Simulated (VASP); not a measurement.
Consider the following.

```xyz
65
Lattice="11.5674 0.0000 0.0000 0.0000 11.5674 0.0000 0.0000 0.0000 11.5674" Properties=species:S:1:pos:R:3 pbc="T T T"
Ge     5.7837     0.0000     0.0000
Ge     7.2296     1.4459     1.4459
Ge     8.6755     2.8918     0.0000
Ge    10.1215     4.3378     1.4459
Ge     8.6755     0.0000     2.8918
Ge    10.1215     1.4459     4.3378
Ge     0.0000     0.0000     0.0000
Ge     1.4459     1.4459     1.4459
Ge     2.8918     2.8918     0.0000
Ge     4.3263     4.3210     1.4473
Ge     5.7837     5.7837     0.0000
Ge     7.2296     7.2296     1.4459
Ge     8.6755     8.6755     0.0000
Ge    10.1215    10.1215     1.4459
Ge     2.8918     0.0000     2.8918
Ge     4.2944     1.3981     4.3022
Ge     5.7589     2.8478     2.9355
Ge     7.2344     4.3855     4.3784
Ge     8.6755     5.7837     2.8918
Ge    10.1215     7.2296     4.3378
Ge     5.7837     0.0000     5.7837
Ge     7.2296     1.4459     7.2296
Ge     8.6755     2.8918     5.7837
Ge    10.1215     4.3378     7.2296
Ge     8.6755     0.0000     8.6755
Ge    10.1215     1.4459    10.1215
Ge     0.0000     5.7837     0.0000
Ge     1.4459     7.2296     1.4459
Ge     2.8918     8.6755     0.0000
Ge     4.3378    10.1215     1.4459
Ge     0.0000     2.8918     2.8918
Ge     1.4580     4.3138     4.3556
Ge     2.8601     5.8066     2.9039
Ge     4.3486     7.2491     4.3419
Ge     5.7837     8.6755     2.8918
Ge     7.2296    10.1215     4.3378
Ge     0.0000     0.0000     5.7837
Ge     1.4459     1.4459     7.2296
Ge     2.9324     2.8837     5.7890
Ge     4.3502     4.3857     7.2465
Ge     5.7783     5.7555     5.8231
Ge     7.2296     7.2296     7.2296
Ge     8.6755     8.6755     5.7837
Ge    10.1215    10.1215     7.2296
Ge     2.8918     0.0000     8.6755
Ge     4.3378     1.4459    10.1215
Ge     5.7837     2.8918     8.6755
Ge     7.2296     4.3378    10.1215
Ge     8.6755     5.7837     8.6755
Ge    10.1215     7.2296    10.1215
Ge     0.0000     8.6755     2.8918
Ge     1.4459    10.1215     4.3378
Ge     0.0000     5.7837     5.7837
Ge     1.4459     7.2296     7.2296
Ge     2.8918     8.6755     5.7837
Ge     4.3378    10.1215     7.2296
Ge     0.0000     2.8918     8.6755
Ge     1.4459     4.3378    10.1215
Ge     2.8918     5.7837     8.6755
Ge     4.3378     7.2296    10.1215
Ge     5.7837     8.6755     8.6755
Ge     7.2296    10.1215    10.1215
Ge     0.0000     8.6755     8.6755
Ge     1.4459    10.1215    10.1215
Ge     4.3503     4.3661     4.3422
```
Cell charge -1.

Computed with PBE GGA, VASP's PBE PAW potentials (set 64) (plane waves; VASP 6.6.1). Numerical set-up: PREC = Normal, LREAL = Auto, ISYM = 0, NELECT = 261.0, EDIFF = 1E-5, 400 eV cut-off, 1×1×1 Γ-centred mesh, Gaussian smearing of 0.050 eV, potentials Ge. Starting moments (MAGMOM): 65*0.0154. The cell's moment is fixed (NUPDOWN = 1).

The cell is charged, with a uniform compensating background. The supercell is sampled at Γ alone, which is coarse: total energies, pressure and levels can be off, energies of defects by several tenths of an eV.

The ions are relaxed. What does this cell relax into?

```xyz
65
Lattice="11.5674 0.0000 0.0000 0.0000 11.5674 0.0000 0.0000 0.0000 11.5674" Properties=species:S:1:pos:R:3 pbc="T T T"
Ge     5.7652    11.5466    11.5607
Ge     7.3030     1.3881     1.3747
Ge     8.6830     2.8855    11.5650
Ge    10.1329     4.3451     1.4310
Ge     8.6845    11.5456     2.9108
Ge    10.1323     1.4534     4.3290
Ge    11.5536    11.5539     0.0110
Ge     1.4444     1.4439     1.4280
Ge     2.8546     2.8556    11.5594
Ge     4.3442     4.3456     1.3687
Ge     5.7969     5.7927    11.5604
Ge     7.2475     7.2447     1.4300
Ge     8.6628     8.6619     0.0127
Ge    10.1267    10.1290     1.4241
Ge     2.8543    11.5298     2.8740
Ge     4.3450     1.3783     4.3279
Ge     5.8285     2.8123     2.8519
Ge     7.3116     4.3481     4.3339
Ge     8.6854     5.7942     2.8802
Ge    10.1328     7.2449     4.3308
Ge     5.7999    11.5314     5.8179
Ge     7.2451     1.4457     7.2287
Ge     8.6846     2.8567     5.8210
Ge    10.1319     4.3482     7.2280
Ge     8.6609    11.5548     8.6858
Ge    10.1289     1.4414    10.1111
Ge    11.5414     5.7655    11.5621
Ge     1.3824     7.3088     1.3694
Ge     2.8884     8.6805    11.5609
Ge     4.3462    10.1320     1.4250
Ge    11.5388     2.8578     2.8788
Ge     1.3909     4.3466     4.3326
Ge     2.8115     5.8366     2.8446
Ge     4.3466     7.3202     4.3301
Ge     5.7994     8.6889     2.8770
Ge     7.2521    10.1325     4.3306
Ge    11.5396    11.5433     5.7891
Ge     1.3934     1.3925     7.2867
Ge     2.8352     2.8226     5.8543
Ge     4.3505     4.3518     7.2974
Ge     5.8324     5.8378     5.8666
Ge     7.3089     7.3109     7.2947
Ge     8.6857     8.6820     5.7882
Ge    10.1329    10.1340     7.2342
Ge     2.8884    11.5405     8.7070
Ge     4.3477     1.4529    10.1122
Ge     5.8021     2.8579     8.7101
Ge     7.2511     4.3457    10.1150
Ge     8.6838     5.7662     8.7022
Ge    10.1296     7.2533    10.1162
Ge    11.5398     8.6819     2.9096
Ge     1.4448    10.1316     4.3286
Ge    11.5374     5.7966     5.8198
Ge     1.4462     7.2466     7.2312
Ge     2.8538     8.6880     5.8219
Ge     4.3479    10.1332     7.2302
Ge    11.5389     2.8860     8.7039
Ge     1.4468     4.3472    10.1136
Ge     2.8556     5.7995     8.7116
Ge     4.3478     7.2462    10.1141
Ge     5.7658     8.6837     8.7030
Ge     7.2514    10.1306    10.1170
Ge    11.5557     8.6629     8.6875
Ge     1.4423    10.1308    10.1129
Ge     4.3468     4.3586     4.3333
```
Cell charge -1. The cell ends with 1.00 μB, on the first 30 sites 0.00 0.00 0.02 0.01 0.00 0.01 0.01 0.01 0.02 0.01 0.01 0.01 0.02 0.01 0.01 0.02 0.00 0.01 0.01 0.01 0.01 0.01 0.02 0.01 0.01 0.01 0.00 0.00 0.02 0.01 μB.

How much energy does the relaxation gain?

The energy (σ→0) changes by -9.2 meV/atom, in 12 ionic steps.

The cell is a supercell with a defect, built from Ge (diamond): Ge_i, charge -1.
